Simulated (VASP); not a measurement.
Method: HSE06 screened hybrid, VASP's PBE PAW potentials (set 64) (plane waves; VASP 6.6.1).

The input files of a VASP run:

### POSCAR
```
Ti24FO47
1
    9.3140107706     0.0000000000     0.0000000000
    0.0000000000     9.3140107706     0.0000000000
    0.0000000000     0.0000000000     8.9087617587
Ti O F
24 47 1
Direct
  0.2498393164   0.2497056403   0.9998299769
  0.9953898698   0.0045090848   0.1645149753
  0.2504331179   0.2503117766   0.3332527317
  0.9956238327   0.0045848898   0.5022757383
  0.2501929264   0.2499437337   0.6665521658
  0.0068763053   0.9932225729   0.8333859235
  0.2504974771   0.7498006198   0.0019265518
  0.9990684689   0.4988452327   0.1664197595
  0.2363986238   0.7622687362   0.3330103373
  0.9989606288   0.4988013395   0.4995747389
  0.2504360265   0.7497847189   0.6639842238
  0.0022047185   0.5021529827   0.8330857105
  0.7544654359   0.2457285850   0.9978283969
  0.5005327545   0.0004442142   0.1665005852
  0.7489538231   0.2499141098   0.3331161822
  0.5005816832   0.0003122540   0.4996260586
  0.7544663093   0.2455866594   0.6682838270
  0.4984021168   0.9983806802   0.8331370436
  0.7500236675   0.7498414862   0.9998930249
  0.5092580677   0.4903764270   0.1572697325
  0.7495003669   0.7493535648   0.3331668858
  0.5094876656   0.4907687510   0.5096523291
  0.7503775180   0.7500823473   0.6665353404
  0.4931937969   0.5070959828   0.8334624950
  0.3482035825   0.3492711999   0.1678780103
  0.1511363668   0.1523550693   0.1669397736
  0.4012898132   0.0975651385   0.0002984012
  0.0972920578   0.4022180889   0.0004531491
  0.3482059176   0.3491706800   0.4994759853
  0.1511988678   0.1523168461   0.5004978612
  0.4011669632   0.0975684713   0.3336190405
  0.0962872866   0.4017044930   0.3336298519
  0.3477571473   0.3484593462   0.8337105647
  0.1516854838   0.1518015597   0.8336915128
  0.4012404358   0.0975023260   0.6669550427
  0.0973307734   0.4022696662   0.6667964858
  0.3478783217   0.8464451306   0.1680852327
  0.1531194558   0.6517196551   0.1678654775
  0.4024499556   0.5973351551   0.0031978050
  0.0984234390   0.9013493278   0.0021227931
  0.3478633488   0.8463075432   0.4987086621
  0.1529979759   0.6518379888   0.4989652904
  0.0953236781   0.9042378607   0.3335101367
  0.3483065641   0.8460663291   0.8334448328
  0.1535113852   0.6513141778   0.8335083800
  0.4022479956   0.5971256358   0.6637227971
  0.0984146068   0.9013081335   0.6648536770
  0.8464349710   0.3482944698   0.1666852884
  0.6511388386   0.1533004107   0.1665806192
  0.9020882452   0.0974966394   0.9983269234
  0.5982454919   0.4013984930   0.9974825175
  0.8464456970   0.3482920943   0.5004368067
  0.6511110796   0.1532572202   0.5006383823
  0.9003732476   0.0990775257   0.3335324332
  0.5960139856   0.4035530940   0.3335029134
  0.8473948122   0.3477393235   0.8335664081
  0.6517451740   0.1522446965   0.8334721310
  0.9020870969   0.0974276404   0.6687182327
  0.5983554952   0.4014710071   0.6694433048
  0.8473159814   0.8483492563   0.1665888353
  0.6503779010   0.6512881318   0.1676459813
  0.9019168286   0.5981645527   0.0002056799
  0.5974464761   0.9023560581   0.0003321501
  0.8473288885   0.8483476557   0.5002610854
  0.6504673126   0.6514654157   0.4992319734
  0.9020491104   0.5984196048   0.3335352958
  0.5980434837   0.9034434246   0.3335730727
  0.8478937819   0.8479210688   0.8334710661
  0.6509811146   0.6520520212   0.8334007927
  0.9019477944   0.5982526439   0.6669356419
  0.5972895822   0.9022251025   0.6667389768
  0.4003636698   0.5992322371   0.3335159897
```

### INCAR
```
ISPIN = 2   # spin-polarised
NELMIN = 4
LHFCALC = T
SYSTEM = Ti24FO47
ENCUT = 400
ISMEAR = 0   # Gaussian
LMAXMIX = 4   # l cut-off of mixed one-centre charges
EDIFF = 1E-5   # SCF stop (eV)
LWAVE = F
NELM = 50
LREAL = Auto
HFSCREEN = 0.2   # 1/Angstrom
PRECFOCK = Fast
LORBIT = 10
NUPDOWN = 1
PREC = Normal
AEXX = 0.25
ISIF = 0
LCHARG = F
LASPH = T   # aspherical one-centre terms
GGA = PE
SIGMA = 0.05
ALGO = Normal   # blocked Davidson
ISYM = 0
```

**KPOINTS**
```
Automatic mesh
0
Gamma
1 1 1
0 0 0
```

POTCAR, in this order: Ti O F (PBE.64 set). Program: vasp_gam. Read from the step before: WAVECAR. The INCAR's line for the spin-polarised start is left out here.

Output

**OSZICAR**
```
       N       E                     dE             d eps       ncg     rms          rms(c)
DAV:   1    -0.781532002056E+03   -0.78153E+03   -0.62304E+01   928   0.259E+01    0.212E+01
DAV:   2    -0.777586718452E+03    0.39453E+01   -0.13521E+01  1000   0.107E+01    0.618E+00
DAV:   3    -0.777929583313E+03   -0.34286E+00   -0.39029E+00  1192   0.511E+00    0.356E+00
DAV:   4    -0.777736362234E+03    0.19322E+00   -0.86282E-01  1232   0.228E+00    0.988E-01
DAV:   5    -0.777766939958E+03   -0.30578E-01   -0.17769E-01  1168   0.910E-01    0.769E-01
DAV:   6    -0.777756944598E+03    0.99954E-02   -0.50014E-02  1168   0.637E-01    0.357E-01
DAV:   7    -0.777758616150E+03   -0.16716E-02   -0.88242E-03  1304   0.225E-01    0.284E-01
DAV:   8    -0.777758000369E+03    0.61578E-03   -0.42899E-03  1216   0.167E-01    0.112E-01
DAV:   9    -0.777758032361E+03   -0.31992E-04   -0.50566E-04  1248   0.592E-02    0.767E-02
DAV:  10    -0.777757998710E+03    0.33651E-04   -0.28994E-04  1208   0.414E-02    0.511E-02
DAV:  11    -0.777758000104E+03   -0.13937E-05   -0.67843E-05   952   0.237E-02
   1 F= -.77775800E+03 E0= -.77775800E+03  d E =-.108166E-11  mag=     1.0000
```

OUTCAR:
```
------------------------ aborting loop because EDIFF is reached ----------------------------------------
  volume of cell :      772.84
      direct lattice vectors                 reciprocal lattice vectors
     9.314010771  0.000000000  0.000000000     0.107365132  0.000000000  0.000000000
     0.000000000  9.314010771  0.000000000     0.000000000  0.107365132  0.000000000
     0.000000000  0.000000000  8.908761759     0.000000000  0.000000000  0.112249045
 POSITION                                       TOTAL-FORCE (eV/Angst)
 -----------------------------------------------------------------------------------
      2.32701      2.32576      8.90725        -0.109667     -0.127422     -0.064411
      9.27107      0.04200      1.46562         0.020588     -0.023371     -0.109431
      2.33254      2.33141      2.96887        -0.100619     -0.123531     -0.000914
      9.27325      0.04270      4.47465         0.016944     -0.015786      0.117921
      2.33030      2.32798      5.93815        -0.114377     -0.128880      0.041008
      0.06405      9.25089      7.42444        -0.084968      0.087942      0.008969
      2.33314      6.98365      0.01716        -0.161926      0.176097      0.028868
      9.30533      4.64625      1.48259        -0.032383     -0.018915     -0.013866
      2.20182      7.09978      2.96671        -0.351807      0.353119     -0.012420
      9.30433      4.64584      4.45059        -0.025461     -0.026976      0.010917
      2.33256      6.98350      5.91528        -0.169912      0.170237     -0.033297
      0.02053      4.67706      7.42176         0.010388      0.021042     -0.025058
      7.02710      2.28872      8.88942         0.207498     -0.206503     -0.084058
      4.66197      0.00414      1.48331         0.023288      0.025053     -0.017607
      6.97576      2.32770      2.96765         0.197272     -0.199660     -0.011077
      4.66242      0.00291      4.45105         0.027592      0.032054      0.012631
      7.02711      2.28740      5.95358         0.206026     -0.203307      0.075528
      4.64212      9.29893      7.42222        -0.011227     -0.010143     -0.022059
      6.98573      6.98403      8.90781         0.126381      0.109477     -0.056126
      4.74324      4.56737      1.40108         0.064698     -0.062867     -0.319122
      6.98085      6.97949      2.96810         0.121821      0.096115     -0.007483
      4.74537      4.57103      4.54037         0.079352     -0.074990      0.338455
      6.98902      6.98628      5.93800         0.121632      0.106270      0.044275
      4.59361      4.72310      7.42512         0.019711     -0.014340     -0.004560
      3.24317      3.25312      1.49559        -0.181047     -0.204835      0.005728
      1.40769      1.41904      1.48723         0.395952      0.402130     -0.001249
      3.73762      0.90872      0.00266         0.197555     -0.181337      0.017445
      0.90618      3.74626      0.00404        -0.184563      0.208139      0.014050
      3.24319      3.25218      4.44971        -0.178335     -0.199739     -0.007233
      1.40827      1.41868      4.45882         0.391128      0.402964     -0.006781
      3.73647      0.90875      2.97213         0.190077     -0.173068      0.000833
      0.89682      3.74148      2.97223        -0.161144      0.206408      0.002666
      3.23901      3.24555      7.42733        -0.263747     -0.219216     -0.000148
      1.41280      1.41388      7.42716         0.452025      0.426031      0.003408
      3.73716      0.90814      5.94174         0.199201     -0.179414     -0.011599
      0.90654      3.74674      5.94033        -0.188722      0.210781     -0.009476
      3.24014      7.88380      1.49743        -0.139540     -0.120357      0.014777
      1.42616      6.07012      1.49547         0.120492      0.139746      0.025434
      3.74842      5.56359      0.02849         0.144216     -0.150905     -0.073565
      0.91672      8.39518      0.01891         0.173311     -0.175308     -0.017905
      3.24000      7.88252      4.44288        -0.135002     -0.114812      0.003268
      1.42502      6.07123      4.44516         0.127801      0.135569     -0.012512
      0.88785      8.42208      2.97116         0.314852     -0.318832     -0.007720
      3.24413      7.88027      7.42496        -0.075392     -0.092244      0.005272
      1.42981      6.06635      7.42553         0.082272      0.066452      0.002993
      3.74654      5.56163      5.91295         0.149142     -0.136032      0.072409
      0.91663      8.39479      5.92302         0.179596     -0.179498      0.015071
      7.88370      3.24402      1.48496        -0.108353     -0.094089      0.022499
      6.06471      1.42784      1.48403         0.094140      0.100195      0.031981
      8.40206      0.90808      8.89386        -0.190352      0.191802      0.114870
      5.57206      3.73863      8.88633        -0.199744      0.200943      0.299604
      7.88380      3.24400      4.45827        -0.106642     -0.092915     -0.019452
      6.06446      1.42744      4.46007         0.100694      0.103656     -0.034946
      8.38609      0.92281      2.97136        -0.183842      0.182262     -0.004620
      5.55128      3.75870      2.97110        -0.079277      0.078110      0.000397
      7.89264      3.23885      7.42604        -0.163823     -0.172752      0.002971
      6.07036      1.41801      7.42520         0.162799      0.151511      0.008123
      8.40205      0.90744      5.95745        -0.189933      0.195479     -0.122286
      5.57309      3.73931      5.96391        -0.209534      0.211391     -0.305248
      7.89191      7.90153      1.48410        -0.405123     -0.392813      0.009940
      6.05763      6.06610      1.49352         0.207368      0.192138      0.016616
      8.40046      5.57131      0.00183         0.183973     -0.190885      0.019102
      5.56462      8.40455      0.00296        -0.214780      0.188821      0.022289
      7.89203      7.90152      4.45671        -0.400808     -0.389097      0.005695
      6.05846      6.06776      4.44754         0.188766      0.169610     -0.004481
      8.40170      5.57369      2.97139         0.169985     -0.188988      0.005158
      5.57018      8.41468      2.97172        -0.210377      0.158148      0.000465
      7.89729      7.89755      7.42520        -0.424563     -0.453980      0.006134
      6.06325      6.07322      7.42457         0.222367      0.251896      0.012000
      8.40075      5.57213      5.94157         0.185426     -0.196588     -0.008443
      5.56316      8.40333      5.93982        -0.208535      0.195979     -0.008927
      3.72899      5.58126      2.97121         0.089199     -0.093170     -0.001691
 -----------------------------------------------------------------------------------
    total drift:                                0.018937      0.017286      0.011937
  FREE ENERGIE OF THE ION-ELECTRON SYSTEM (eV)
  ---------------------------------------------------
  free  energy   TOTEN  =      -777.7580001040 eV

  energy  without entropy=     -777.7580001040  energy(sigma->0) =     -777.75800010

  exchange ACFDT corr.  =         0.00000000  see jH, gK, PRB 81, 115126

 total charge

# of ion       s       p       d       tot
------------------------------------------
    1        0.549   1.091   2.395   4.035
    2        0.551   1.074   2.463   4.088
    3        0.550   1.094   2.400   4.044
    4        0.551   1.074   2.463   4.088
    5        0.549   1.091   2.395   4.035
    6        0.548   1.062   2.477   4.087
    7        0.554   1.098   2.413   4.065
    8        0.552   1.100   2.403   4.054
    9        0.564   1.086   2.496   4.146
   10        0.552   1.099   2.403   4.054
   11        0.554   1.098   2.414   4.065
   12        0.552   1.099   2.403   4.053
   13        0.557   1.102   2.435   4.093
   14        0.552   1.099   2.402   4.053
   15        0.554   1.098   2.414   4.067
   16        0.552   1.099   2.402   4.053
...
```
(Selected blocks of OUTCAR.)

The supercell is sampled at Γ alone, which is coarse: total energies, pressure and levels can be off, energies of defects by several tenths of an eV. The run starts from equal small moments on all atoms. The extra electron ends spread over several Ti atoms (site moments up to 0.23 μB); a small polaron, localised on one Ti, was not sought and may be lower in energy.

The cell is a supercell of rutile TiO2 with one O replaced by F, in the neutral state. The cell's shape comes from a PBE relaxation.
